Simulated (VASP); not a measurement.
# MnPd2 in VASP: single point with PBE

Aim: the single point of MnPd2 with PBE.

Everything below comes from runs of VASP 6.6.1. Logs are shortened: lines on timing, memory, paths and dates and some standing lists are left out, and cuts for length are marked.

## Step 1: The cell of the first run

The cell holds a slab with vacuum, 6 atoms: a = 2.753 Å, b = 5.506 Å, c = 18.364 Å, α = 90.00°, β = 90.00°, γ = 120.00°.

## Step 2: Single point, PBE, collinear spin, antiferromagnetic start

INCAR reads:

```
PREC = Accurate ; ENCUT = 520
EDIFF = 1E-7 ; ISMEAR = -1
SIGMA = 0.1 ; LREAL = F
LASPH = T ; NELM = 150
ALGO = Normal ; ISIF = 2
LWAVE = F ; LCHARG = T
ISPIN = 2 ; MAGMOM = 0 0 0 0 3.5 -3.5
LORBIT = 11 ; LMAXMIX = 4
GGA = PE ; LVHAR = T
NBANDS = 46 ; KPAR = 4
```

KPOINTS reads:

```
Automatic mesh
0
Gamma
  14 7 1
```

POSCAR reads:

```
MnPd2
1.0
    2.7527669100     -0.0000002900      0.0000000000
   -2.7527664200      4.7679324400      0.0000000000
    0.0000000000      0.0000000000     18.3636200000
Pd Mn
4 2
Direct
    0.0000000000      0.0000000000      0.3764951200
    0.0000000000      0.5000000000      0.3764951200
    0.6666666700      0.1666666650      0.5052748300
    0.6666666700      0.6666666650      0.5052748300
    0.3333333300      0.3333333350      0.6218140600
    0.3333333300      0.8333333350      0.6218140600
```

Potentials or basis: VASP PAW PBE potentials, release 64 (Pd, Mn_pv).

Started as:

```bash
> cat potpaw_PBE.64/Pd/POTCAR potpaw_PBE.64/Mn_pv/POTCAR > POTCAR
> mpirun -np 4 vasp_std > vasp.out
```

OUTCAR:

```text
PREC = Accurate
   ENCUT = 520
   EDIFF = 1E-7
   ISMEAR = -1
   LREAL = F
   LASPH = T
   NELM = 150
   ISIF = 2
   ISPIN = 2
   LORBIT = 11
   GGA = PE

 ion  position               nearest neighbor table
   1  0.000  0.000  0.376-   2 2.75   2 2.75   2 2.75   2 2.75   3 2.85   3 2.85   4 2.85
   2  0.000  0.500  0.376-   1 2.75   1 2.75   1 2.75   1 2.75   4 2.85   4 2.85   3 2.85
   3  0.667  0.167  0.505-   5 2.67   6 2.67   5 2.67   4 2.75   4 2.75   4 2.75   4 2.75   1 2.85
                             1 2.85   2 2.85
   4  0.667  0.667  0.505-   6 2.67   5 2.67   6 2.67   3 2.75   3 2.75   3 2.75   3 2.75   2 2.85
                             2 2.85   1 2.85
   5  0.333  0.333  0.622-   3 2.67   4 2.67   3 2.67   6 2.75   6 2.75   6 2.75   6 2.75
   6  0.333  0.833  0.622-   4 2.67   3 2.67   4 2.67   5 2.75   5 2.75   5 2.75   5 2.75

  LATTYP: Found a simple orthorhombic cell.
 ALAT       =     2.7527669100
 B/A-ratio  =     1.7320508077
 C/A-ratio  =     6.6709680116

  Lattice vectors:

 A1 = (   2.7527669100,  -0.0000002900,   0.0000000000)
 A2 = (   0.0000004900,   4.7679321500,   0.0000000000)
 A3 = (   0.0000000000,   0.0000000000,  18.3636200000)

Analysis of symmetry for initial positions (statically):
=====================================================================
 Subroutine PRICEL returns following result:

  LATTYP: Found a hexagonal cell.
 ALAT       =     2.7527669100
 C/A-ratio  =     6.6709680116
[... 12 lines left out ...]
 Subroutine GETGRP returns: Found  2 space group operations
 (whereof  2 operations were pure point group operations)
 out of a pool of  8 trial point group operations.

The static configuration has the point symmetry C_1h.

Analysis of symmetry for dynamics (positions and initial velocities):
=====================================================================
 Subroutine PRICEL returns following result:

  LATTYP: Found a hexagonal cell.
 ALAT       =     2.7527669100
 C/A-ratio  =     6.6709680116
[... 12 lines left out ...]
 Subroutine GETGRP returns: Found  2 space group operations
 (whereof  2 operations were pure point group operations)
 out of a pool of  8 trial point group operations.

The dynamic configuration has the point symmetry C_1h.

Analysis of structural, dynamic, and magnetic symmetry:
=====================================================================
 Subroutine PRICEL returns following result:

  LATTYP: Found a hexagonal cell.
 ALAT       =     2.7527669100
 C/A-ratio  =     6.6709680116
[... 12 lines left out ...]
 Subroutine GETGRP returns: Found  2 space group operations
 (whereof  2 operations were pure point group operations)
 out of a pool of  8 trial point group operations.
[... 141 lines left out ...]

 number of electron      65.9999980 magnetization      -0.0000000

 Free energy of the ion-electron system (eV)
  ---------------------------------------------------
  ext. energy  EPLUGINS =         0.00000000
  ---------------------------------------------------
  free energy    TOTEN  =       -36.74538545 eV

  energy without entropy =      -36.52141229  energy(sigma->0) =      -36.63339887

 E-fermi :   0.2885     XC(G=0):  -5.6916

 val. band max:        0.2873903411   @ k =   0.4286  -0.0000   0.0000
 cond. band min:       0.2917448762   @ k =   0.2857   0.1429   0.0000
 fundamental gap:      0.0043545351
 Fermi energy:         0.2884655579

 spin component 1

 k-point     1 :       0.0000    0.0000    0.0000
  band No.  band energies     occupation
      1     -49.8324      1.00000
      2     -49.7842      1.00000
      3     -49.6497      1.00000
      4     -45.9718      1.00000
      5     -45.8066      1.00000
      6     -45.7933      1.00000
[... 1141 lines left out ...]
     44       5.7391      0.00000
     45       7.1175      0.00000

 [... further k-points ...]

 spin component 2

 k-point     1 :       0.0000    0.0000    0.0000
  band No.  band energies     occupation
      1     -49.8324      1.00000
      2     -49.7842      1.00000
      3     -49.6497      1.00000
      4     -45.9718      1.00000
      5     -45.8066      1.00000
      6     -45.7933      1.00000
[... 1141 lines left out ...]
     44       5.7391      0.00000
     45       7.1175      0.00000

 [... further k-points ...]

 [bands above 45 left out]

------------------------ aborting loop because EDIFF is reached ----------------------------------------

  FORCE on cell =-STRESS in cart. coord.  units (eV):
  Direction    XX          YY          ZZ          XY          YZ          ZX
  --------------------------------------------------------------------------------------
  -------------------------------------------------------------------------------------
  Total       -0.5919339     -2.0216898     -1.7744172     -0.0000001     -0.0348932     -0.0000000
  in kB       -3.9348304    -13.4390106    -11.7952874     -0.0000010     -0.2319498     -0.0000000
  external PRESSURE =      -9.7230428 kB  Pullay stress =       0.0000000 kB

 VOLUME and BASIS-vectors are now :
 -----------------------------------------------------------------------------
  energy-cutoff  :      520.00
  volume of cell :      241.02
      direct lattice vectors                 reciprocal lattice vectors
     2.752766910 -0.000000290  0.000000000     0.363270881  0.209734491  0.000000000
    -2.752766420  4.767932440  0.000000000     0.000000022  0.209734528  0.000000000
     0.000000000  0.000000000 18.363620000     0.000000000  0.000000000  0.054455494

 POSITION                                       TOTAL-FORCE (eV/Angst)
 -----------------------------------------------------------------------------------
      0.00000      0.00000      6.91381        -0.000000     -0.000235      0.079652
     -1.37638      2.38397      6.91381        -0.000000     -0.000235      0.079652
      1.37638      0.79466      9.27867         0.000000      0.008450      0.237115
      0.00000      3.17862      9.27867         0.000000      0.008450      0.237115
      0.00000      1.58931     11.41876        -0.000000     -0.008215     -0.316767
     -1.37638      3.97328     11.41876        -0.000000     -0.008215     -0.316767
 -----------------------------------------------------------------------------------
    total drift:                                0.000045     -0.000065      0.001295

  FREE ENERGIE OF THE ION-ELECTRON SYSTEM (eV)
  ---------------------------------------------------
  free  energy   TOTEN  =       -36.7453854454 eV

  energy  without entropy=      -36.5214122948  energy(sigma->0) =      -36.63339887

 total charge

# of ion       s       p       d       tot
------------------------------------------
    1        0.461   0.323   8.499   9.283
    2        0.461   0.323   8.499   9.283
    3        0.498   0.483   8.485   9.467
    4        0.498   0.483   8.485   9.467
    5        0.342   6.206   4.922  11.470
    6        0.342   6.206   4.922  11.470
--------------------------------------------------
tot          2.603  14.024  43.812  60.439

 magnetization (x)

# of ion       s       p       d       tot
------------------------------------------
    1       -0.007   0.001  -0.062  -0.068
    2        0.007  -0.001   0.062   0.068
    3       -0.004  -0.001   0.041   0.036
    4        0.004   0.001  -0.041  -0.036
    5        0.049   0.047   3.614   3.710
    6       -0.049  -0.047  -3.614  -3.710
--------------------------------------------------
tot          0.000   0.000  -0.000  -0.000
```

OSZICAR:

```text
N       E                     dE             d eps       ncg     rms          rms(c)
DAV:   1     0.489475782147E+03    0.48948E+03   -0.34296E+04  6760   0.131E+03
DAV:   2    -0.191862452428E+02   -0.50866E+03   -0.48086E+03  6284   0.330E+02
DAV:   3    -0.406840322943E+02   -0.21498E+02   -0.20746E+02  6676   0.762E+01
DAV:   4    -0.410700536195E+02   -0.38602E+00   -0.38550E+00  6724   0.101E+01
[... 22 lines left out ...]
DAV:  27    -0.367453822986E+02   -0.76027E-05   -0.19757E-07  4608   0.188E-03    0.102E-03
DAV:  28    -0.367453849616E+02   -0.26630E-05   -0.10038E-07  4364   0.107E-03    0.357E-04
DAV:  29    -0.367453852679E+02   -0.30635E-06   -0.11131E-08  4196   0.438E-04    0.194E-04
DAV:  30    -0.367453853826E+02   -0.11473E-06   -0.32010E-09  3988   0.197E-04    0.108E-04
DAV:  31    -0.367453854454E+02   -0.62780E-07   -0.30357E-09  3980   0.145E-04
   1 F= -.36745385E+02 E0= -.36633399E+02  d E =-.223973E+00  mag=    -0.0000
```

stdout:

```text
POSCAR found type information on POSCAR PdMn
 POSCAR found :  2 types and       6 ions
 scaLAPACK will be used
 LDA part: xc-table for (Slater+PW92), standard interpolation
 POSCAR, INCAR and KPOINTS ok, starting setup
 FFT: planning ... GRIDC
 FFT: planning ... GRID_SOFT
 FFT: planning ... GRID
 WAVECAR not read
 entering main loop
```

Wall time 11 min (4 MPI ranks of Intel Xeon Platinum 8375C at 2.90GHz (Ice Lake), shared host); peak memory 0.76 GiB.

What came out:

```yaml
Free_energy: -36.7454 eV
Largest_force: 0.317 eV/Å
Band_gap_on_the_k_mesh: zero (filled and empty bands overlap)
Net_moment: 0.00 μB per cell
Site_moments: Pd -0.07, +0.07, +0.04, -0.04; Mn +3.71, -3.71 μB
Valence_electrons_inside_the_program's_atomic_spheres: Pd 9.28, 9.47 (each value once); Mn 11.47
```

Forces on the atoms (eV/Å):
```
Pd   0.000  0.000  0.080
Pd   0.000  0.000  0.080
Pd   0.000  0.008  0.237
Pd   0.000  0.008  0.237
Mn   0.000 -0.008 -0.317
Mn   0.000 -0.008 -0.317
```

Levels at points of the mesh, in eV from the Fermi level:
Spin up:
```csv
k point,band 31,band 32,band 33,band 34,band 35,band 36
"(0.00, 0.00, 0.00)",-0.34,-0.31,-0.11,-0.01,0.38,0.82
"(0.50, 0.00, 0.00)",0.39,0.43,0.68,0.97,1.37,1.44
```
Spin down:
```tsv
k point	band 30	band 31	band 32	band 33	band 34	band 35	band 36	band 37
(0.00, 0.00, 0.00)	-0.60	-0.34	-0.31	-0.11	-0.01	0.38	0.82	1.03
(0.50, 0.00, 0.00)	0.37	0.39	0.43	0.68	0.97	1.37	1.44	1.50
```

Caveat: there is no dipole correction, which matters where the two faces differ; the antiferromagnetic order is the one typed at the start, and another may lie lower.
